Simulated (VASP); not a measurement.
# IrRu in VASP: a series of runs, part 2 of 2

VASP 6.6.1. Earlier steps stand in the parts before.

## 4. Single point, PBE (15.72 Å³/atom)

This run uses another cell than the first one, of 15.72 Å³/atom.

INCAR

```
ALGO     = Normal         # electronic algorithm
EDIFF    = 1E-6           # SCF threshold, eV
ENCUT    = 500            # plane-wave cutoff, eV
GGA      = PE             # functional
GGA_COMPAT= False        
ISIF     = 2              # what is computed and relaxed
ISMEAR   = -1             # smearing method
LASPH    = True           # aspherical terms in the spheres
LCHARG   = False          # write CHGCAR
LREAL    = False          # projectors in reciprocal space
LWAVE    = False          # write WAVECAR
NBANDS   = 18             # bands
NELM     = 120            # most SCF steps
PREC     = Accurate       # precision mode
SIGMA    = 0.05           # smearing width, eV
```

KPOINTS

```
k-points
0
Gamma
  10 10 7
```

POSCAR

```
IrRu
1.0
    2.8117722913      0.0000000000      0.0000000000
    0.0000000000      2.8117722913      0.0000000000
    0.0000000000      0.0000000000      3.9762212477
Ru Ir
1 1
Direct
    0.0000000000      0.0000000000      0.0000000000
    0.5000000000      0.5000000000      0.5000000000
```

Potentials or basis: VASP PAW PBE potentials, release 64 (Ru_pv, Ir).

On the command line:

```bash
$ cat potpaw_PBE.64/Ru_pv/POTCAR potpaw_PBE.64/Ir/POTCAR > POTCAR
$ mpirun -np 1 vasp_std > vasp.out
```

OUTCAR:

```text
EDIFF = 1E-6
   ENCUT = 500
   GGA = PE
   ISIF = 2
   ISMEAR = -1
   LASPH = True
   LREAL = False
   NELM = 120
   PREC = Accurate

 ion  position               nearest neighbor table
   1  0.000  0.000  0.000-   2 2.81   2 2.81   2 2.81   2 2.81   2 2.81   2 2.81   2 2.81   2 2.81

   2  0.500  0.500  0.500-   1 2.81   1 2.81   1 2.81   1 2.81   1 2.81   1 2.81   1 2.81   1 2.81

  LATTYP: Found a simple tetragonal cell.
 ALAT       =     2.8117722913
 C/A-ratio  =     1.4141334489

  Lattice vectors:

 A1 = (   2.8117722913,   0.0000000000,   0.0000000000)
 A2 = (   0.0000000000,   2.8117722913,   0.0000000000)
 A3 = (   0.0000000000,   0.0000000000,   3.9762212477)

Analysis of symmetry for initial positions (statically):
=====================================================================
 Subroutine PRICEL returns:
 Original cell was already a primitive cell.

 Routine SETGRP: Setting up the symmetry group for a
 simple tetragonal supercell.

 Subroutine GETGRP returns: Found 16 space group operations
 (whereof 16 operations were pure point group operations)
 out of a pool of 16 trial point group operations.
[... 160 lines left out ...]

  energy without entropy =      -17.84469977  energy(sigma->0) =      -17.85320547

 E-fermi :   9.3877     XC(G=0): -13.3008

 val. band max:        9.3800213834   @ k =   0.4000   0.3000   0.0000
 cond. band min:       9.3929898026   @ k =   0.1000   0.0000   0.2857
 fundamental gap:      0.0129684192
 Fermi energy:         9.3877212223

 k-point     1 :       0.0000    0.0000    0.0000
  band No.  band energies     occupation
      1     -33.4508      2.00000
      2     -33.2324      2.00000
      3     -33.2324      2.00000
      4       0.7820      2.00000
      5       3.5304      2.00000
      6       3.8585      2.00000
[... 481 lines left out ...]
      5       4.1702      2.00000
      6       4.7204      2.00000
[... 10 lines left out ...]
     17      20.0608      0.00000
     18      21.9870      0.00000

 [... further k-points ...]

------------------------ aborting loop because EDIFF is reached ----------------------------------------

  FORCE on cell =-STRESS in cart. coord.  units (eV):
  Direction    XX          YY          ZZ          XY          YZ          ZX
  --------------------------------------------------------------------------------------
  -------------------------------------------------------------------------------------
  Total       -5.3850270     -5.3850270     -5.0890317      0.0000000      0.0000000      0.0000000
  in kB     -274.4527783   -274.4527783   -259.3671110      0.0000000      0.0000000      0.0000000
  external PRESSURE =    -269.4242225 kB  Pullay stress =       0.0000000 kB

 VOLUME and BASIS-vectors are now :
 -----------------------------------------------------------------------------
  energy-cutoff  :      500.00
  volume of cell :       31.44
      direct lattice vectors                 reciprocal lattice vectors
     2.811772291  0.000000000  0.000000000     0.355647576  0.000000000  0.000000000
     0.000000000  2.811772291  0.000000000     0.000000000  0.355647576  0.000000000
     0.000000000  0.000000000  3.976221248     0.000000000  0.000000000  0.251495060

 POSITION                                       TOTAL-FORCE (eV/Angst)
 -----------------------------------------------------------------------------------
      0.00000      0.00000      0.00000         0.000000      0.000000      0.000000
      1.40589      1.40589      1.98811         0.000000      0.000000      0.000000
 -----------------------------------------------------------------------------------
    total drift:                                0.000000      0.000000      0.000000

  FREE ENERGIE OF THE ION-ELECTRON SYSTEM (eV)
  ---------------------------------------------------
  free  energy   TOTEN  =       -17.8617111661 eV

  energy  without entropy=      -17.8446997662  energy(sigma->0) =      -17.85320547
```

It took 13 s on 1 thread of Intel Xeon 6975P-C (Granite Rapids), shared host; peak memory 0.18 GiB.

Results:

```
Free energy            : -17.8617 eV
Pressure               : -26.9 GPa
Band gap on the k mesh : zero (an odd number of electrons rules out a gap without spin polarisation)
```

Caveat: the cell stands under tension; spin-orbit coupling is left out, which moves the levels of the heavy elements.

## 5. Single point, PBE (atoms moved at random)

INCAR

```
SYSTEM = IrRu
PREC = Accurate ; ENCUT = 500
EDIFF = 1E-6 ; ISMEAR = -1
SIGMA = 0.05 ; LREAL = .FALSE.
LASPH = .TRUE. ; NELM = 120
ALGO = Normal ; ISIF = 2
LWAVE = .FALSE. ; LCHARG = .TRUE.
GGA = PE ; LELF = .TRUE.
LVHAR = .TRUE. ; NBANDS = 18
GGA_COMPAT = .FALSE.
```

KPOINTS

```
regular mesh
0
G
  10 10 7
  0 0 0
```

POSCAR

```
IrRu
1.0
    2.7576862800      0.0000000000      0.0000000000
    0.0000000000      2.7576862800      0.0000000000
    0.0000000000      0.0000000000      3.8997364100
Ru Ir
1 1
Direct
   -0.0188730000     -0.0050830000     -0.0037560000
    0.4687940000      0.4879440000      0.4910260000
```

On the command line:

```bash
$ cat potpaw_PBE.64/Ru_pv/POTCAR potpaw_PBE.64/Ir/POTCAR > POTCAR
$ mpirun -np 1 vasp_std > vasp.out
```

Wall time 46 s (1 thread of Intel Xeon 6975P-C (Granite Rapids), shared host); peak memory 0.29 GiB.

It converged, with:

- Free energy: -18.0899 eV
- Pressure: -14.0 GPa
- Largest force: 0.174 eV/Å
- Band gap on the k mesh: zero (an odd number of electrons rules out a gap without spin polarisation)

Forces on the atoms (eV/Å):
```
Ru  -0.135 -0.076 -0.081
Ir   0.135  0.076  0.081
```

Stress tensor (GPa, compression positive):
```
-14.58   0.11   0.22
  0.11 -14.59   0.13
  0.22   0.13 -12.89
```

Levels at points of the mesh, in eV from the Fermi level:
```
           k point  band 9  band 10  band 11  band 12  band 13  band 14  band 15  band 16
(0.00, 0.00, 0.00)   -2.77    -0.58    -0.53     1.21     1.71     1.72     2.64    10.58
(0.50, 0.00, 0.00)   -3.12    -1.95    -1.27    -0.96    -0.38     3.03     3.45    10.58
(0.00, 0.50, 0.00)   -3.14    -1.94    -1.27    -0.93    -0.40     3.05     3.43    10.58
(0.50, 0.50, 0.00)    1.24     1.60     1.71     1.72     1.82     2.62     2.65     9.87
```

Caveat: the cell differs from its parent crystal (atoms moved at random); the cell stands under tension; spin-orbit coupling is left out, which moves the levels of the heavy elements.

## 6. Summary

```csv
cell,gap on the mesh (eV),pressure (GPa)
"a = 2.776, b = 2.776, c = 3.926 Å, 2 atoms, atomic positions A",none,-19.0
"a = 2.794, b = 2.794, c = 3.951 Å, 2 atoms, atomic positions A",none,-23.2
"a = 2.812, b = 2.812, c = 3.976 Å, 2 atoms, atomic positions A",none,-26.9
"a = 2.758, b = 2.758, c = 3.900 Å, 2 atoms, atomic positions B",none,-14.0
```

Alike in all rows: task single point; level PBE; potentials or basis VASP PAW PBE potentials, release 64 (Ru_pv, Ir); no spin polarisation; k mesh 10 × 10 × 7; cutoff (eV) 500; smearing fermi-dirac 0.05 eV.

Caveats: the cell stands under tension; spin-orbit coupling is left out, which moves the levels of the heavy elements.

Total energies depend on the potentials used, so only differences within one code and one set of settings carry meaning.
